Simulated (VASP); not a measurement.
The cell holds one TaC (rock salt) (100) slab, with vacuum along c, ions free to move until forces fall under 0.03 eV/Å, no reconstruction beyond this cell, dipole correction on.

Given:

```
TaC
1.0
    3.16682     0.00000     0.00000
    0.00000     3.16682     0.00000
    0.00000     0.00000    32.97664
Ta C
8 8
Direct
  0.00000   0.50000   0.26592
  0.50000   0.00000   0.33062
  0.00000   0.50000   0.39760
  0.50000   0.00000   0.46685
  0.00000   0.50000   0.53315
  0.50000   0.00000   0.60240
  0.00000   0.50000   0.66938
  0.50000   0.00000   0.73408
  0.00000   0.50000   0.32948
  0.50000   0.00000   0.25992
  0.00000   0.50000   0.46530
  0.50000   0.00000   0.39820
  0.00000   0.50000   0.60180
  0.50000   0.00000   0.53470
  0.00000   0.50000   0.74008
  0.50000   0.00000   0.67052
```

These are PBE GGA, VASP's PBE PAW potentials (set 64) (plane waves; VASP) values and carry that method's errors. Numerical set-up: 450 eV cut-off, 9×9×1 Γ-centred mesh, first-order Methfessel-Paxton smearing of 0.10 eV, potentials Ta_pv C.

Unless said otherwise, spin-orbit coupling is left out, though it shifts the bands of the heavy elements here.

```json
{
 "surface_energy": "1.62 J/m²",
 "work_function": "3.76 eV",
 "band gap (on the k-mesh)": "none (metal, semimetal or under 0.01 eV)"
}
```

The cell is a thin slab with vacuum, built from TaC (rock salt): (100) face.
